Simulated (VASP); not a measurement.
Output of a VASP run:

File OSZICAR:
```
       N       E                     dE             d eps       ncg     rms          rms(c)
DAV:   1     0.366026023975E+02    0.36603E+02   -0.65716E+03  1234   0.564E+02
DAV:   2    -0.225949676592E+02   -0.59198E+02   -0.58159E+02  1349   0.163E+02
DAV:   3    -0.244549150092E+02   -0.18599E+01   -0.18574E+01  1349   0.292E+01
DAV:   4    -0.244736384481E+02   -0.18723E-01   -0.18719E-01  1418   0.317E+00
DAV:   5    -0.244739484167E+02   -0.30997E-03   -0.30992E-03  1420   0.340E-01    0.489E+01
DAV:   6    -0.228411273641E+02    0.16328E+01   -0.50540E+00  1209   0.114E+01    0.356E+01
DAV:   7    -0.227776140372E+02    0.63513E-01   -0.17784E+00  1314   0.829E+00    0.370E+00
DAV:   8    -0.227166272558E+02    0.60987E-01   -0.31511E-01  1139   0.334E+00    0.215E+00
DAV:   9    -0.227155252221E+02    0.11020E-02   -0.21847E-02  1470   0.951E-01    0.710E-01
DAV:  10    -0.227154638598E+02    0.61362E-04   -0.28210E-03  1321   0.277E-01    0.337E-01
DAV:  11    -0.227155108236E+02   -0.46964E-04   -0.63079E-04  1407   0.138E-01
   1 F= -.22715511E+02 E0= -.22715511E+02  d E =-.781603E-15
```

### OUTCAR
```
------------------------ aborting loop because EDIFF is reached ----------------------------------------
  FORCE on cell =-STRESS in cart. coord.  units (eV):
  Direction    XX          YY          ZZ          XY          YZ          ZX
  --------------------------------------------------------------------------------------
  Total       -2.6659370     -2.6659374     -2.5822957      0.0000000     -0.0000000     -0.0000000
  in kB      -62.6029332    -62.6029429    -60.6388253      0.0000000     -0.0000000     -0.0000000
  external PRESSURE =     -61.9482338 kB  Pullay stress =       0.0000000 kB
  volume of cell :       68.23
      direct lattice vectors                 reciprocal lattice vectors
     3.617822000  0.000000000  0.000000000     0.276409398  0.159585028  0.000000000
    -1.808911000  3.133126000  0.000000000     0.000000000  0.319170056  0.000000000
     0.000000000  0.000000000  6.019227000     0.000000000  0.000000000  0.166134289
  FREE ENERGIE OF THE ION-ELECTRON SYSTEM (eV)
  ---------------------------------------------------
  free  energy   TOTEN  =       -22.7155108236 eV

  energy  without entropy=      -22.7155108236  energy(sigma->0) =      -22.71551082
```
(Selected blocks of OUTCAR.)

### POSCAR
```
HfS2
1
    3.6178220000     0.0000000000     0.0000000000
   -1.8089110000     3.1331260000     0.0000000000
    0.0000000000     0.0000000000     6.0192270000
Hf S
1 2
Direct
  0.0000000000   0.0000000000   0.0000000000
  0.6666670000   0.3333330000   0.7639500000
  0.3333330000   0.6666670000   0.2360500000
```

**Question.** Write an INCAR and KPOINTS that could have produced this output.

**Answer.** This is not unique; one that fits is the input of the run itself, PBE GGA, plane waves, VASP's PBE PAW potentials (set 64).

KPOINTS:
```
kpoints
0
Gamma
 6 6 6
```

**INCAR**
```
# general
SYSTEM =HfS2
PREC   =Accurate
ENCUT  =180   # plane-wave cut-off (eV)
LREAL  =.False.   # projection in real space or not
LASPH  =.True.

# electronic loop
EDIFF  =1E-04   # SCF stop (eV)
NELM   =100
ALGO   =Normal
LMAXMIX=6

# smearing
ISMEAR =-1
SIGMA  =0.01

# functional
GGA    =PE

# ions
ISIF   =2   # forces and stress, cell fixed

# output
LWAVE  =.False.
LCHARG =.False.
```

POTCAR, in this order: Hf_pv S (PBE.64 set). Program: vasp_std.

At this cut-off the stress carries a Pulay error, which pulls relaxed volumes low.

The structure comes from a computed database's HfS2 entry; how it stands against other phases isn't given here. The cell was not relaxed at this level. The run is one of a series of settings (EDIFF = 1E-04, ENCUT = 180, KPOINTS 6×6×6 Γ-centred mesh against the base run), some of them coarse on purpose.
